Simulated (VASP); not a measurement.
```
SrTe
1.0
    0.00000     3.31124     3.31124
    3.31124     0.00000     3.31124
    3.31124     3.31124     0.00000
Sr Te
1 1
Cartesian
  0.00000   0.00000   0.00000
  3.31124   3.31124   3.31124
```

Level of theory: PBE GGA with D3 dispersion (Becke-Johnson damping), VASP's PBE PAW potentials (set 64) (plane waves; VASP). Settings: 400 eV cut-off, 12×12×12 Γ-centred mesh, Gaussian smearing of 0.010 eV, potentials Sr_sv Te.

**Question.** Give the direction-averaged independent-particle dielectric function (no local fields, no excitons; a broadening of 0.1 eV leaves a tail below the gap, and fine structure carries the noise of the k-mesh).

**Answer.** 
```tsv
ħω (eV)	ε₁	ε₂
0.00	6.59	0.00
0.20	6.60	0.01
0.40	6.64	0.02
0.60	6.70	0.04
0.80	6.79	0.05
1.00	6.91	0.07
1.20	7.06	0.09
1.50	7.39	0.13
1.70	7.69	0.18
1.90	8.10	0.24
2.10	8.69	0.38
2.30	9.60	0.82
2.50	10.20	1.81
2.80	10.28	3.86
3.00	10.17	5.23
3.20	8.97	5.92
3.40	8.61	6.33
3.60	7.63	6.98
3.80	6.96	7.60
4.00	6.59	7.53
4.30	5.12	7.23
4.50	6.37	7.76
4.70	5.71	10.27
4.90	2.50	8.67
5.10	3.85	8.76
5.30	0.90	10.31
5.60	0.56	7.70
5.80	0.58	7.60
6.00	0.10	8.39
6.20	-1.34	7.43
6.40	-2.12	7.18
6.60	-2.01	6.33
6.80	-3.13	5.75
7.10	-2.40	3.72
7.30	-1.96	3.79
7.50	-2.34	3.71
7.70	-2.42	2.91
7.90	-1.94	2.68
8.10	-2.07	2.68
8.40	-2.47	1.79
```
ε₂ peaks at 4.8 eV (height 10.4), 5.3 eV (height 10.3); ε₁(0) averages 6.59, so the electronic refractive index below the gap tends to √6.59 = 2.57.

The structure comes from a measured SrTe entry (Fm-3m) of the Crystallography Open Database, whose conditions weren't checked. It was relaxed first, which changed the volume by +7 %.
